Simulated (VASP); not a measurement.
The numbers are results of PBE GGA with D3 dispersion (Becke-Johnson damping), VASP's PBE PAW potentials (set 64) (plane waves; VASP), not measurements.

Input for VASP

### INCAR
```
ALGO=Normal
EDIFF=1E-6
EDIFFG=-0.02
ENCUT=400
GGA=PE
IBRION=2
ISIF=3
ISMEAR=0
IVDW=12
LASPH=.TRUE.
LCHARG=.FALSE.
LMAXMIX=4
LREAL=.FALSE.
LWAVE=.FALSE.
NELM=100
NSW=60
PREC=Accurate
SIGMA=0.05
SYSTEM=MoSe2
```

POSCAR:
```
MoSe2
1
    3.2764092248    -0.0000000000     0.0000000000
   -1.6382046124     2.8374540888    -0.0000000000
    0.0000000000    -0.0000000000    12.7041498689
Se Mo
4 2
Direct
  0.3333330000   0.6666670000   0.6181758191
  0.6666670000   0.3333330000   0.1181758191
  0.3333330000   0.6666670000   0.8818241809
  0.6666670000   0.3333330000   0.3818241809
  0.3333330000   0.6666670000   0.2500000000
  0.6666670000   0.3333330000   0.7500000000
```

**KPOINTS**
```
Regular mesh
0
Gamma
7 7 2
0 0 0
```

POTCAR, in this order: Se Mo_sv (PBE.64 set). Program: vasp_std.

Question: Predict the energy per atom (σ→0) and the dispersion energy of the whole cell.

Answer: 
```json
{
 "energy per atom (σ→0)": "-7.113 eV/atom",
 "dispersion_energy": "-2.884 eV/cell"
}
```

OSZICAR:
```
...
       N       E                     dE             d eps       ncg     rms          rms(c)
DAV:   1    -0.397954093563E+02    0.13496E-02   -0.46068E-03  1027   0.481E-01    0.103E-01
DAV:   2    -0.397952988169E+02    0.11054E-03   -0.11709E-03  1147   0.203E-01    0.424E-02
DAV:   3    -0.397952575577E+02    0.41259E-04   -0.27173E-04  1168   0.677E-02    0.151E-02
DAV:   4    -0.397952529022E+02    0.46556E-05   -0.32394E-05  1109   0.341E-02    0.110E-02
DAV:   5    -0.397952539259E+02   -0.10238E-05   -0.25177E-06   902   0.870E-03    0.705E-03
DAV:   6    -0.397952543186E+02   -0.39268E-06   -0.11008E-06   627   0.542E-03
   4 F= -.42679184E+02 E0= -.42679184E+02  d E =-.313773E-04
```

The structure comes from a measured MoSe2 entry (P6_3/mmc) of the Crystallography Open Database, whose conditions weren't checked. This run relaxes it. Symmetry was kept, so distortions that lower it aren't found. The start is the result of an earlier pass.
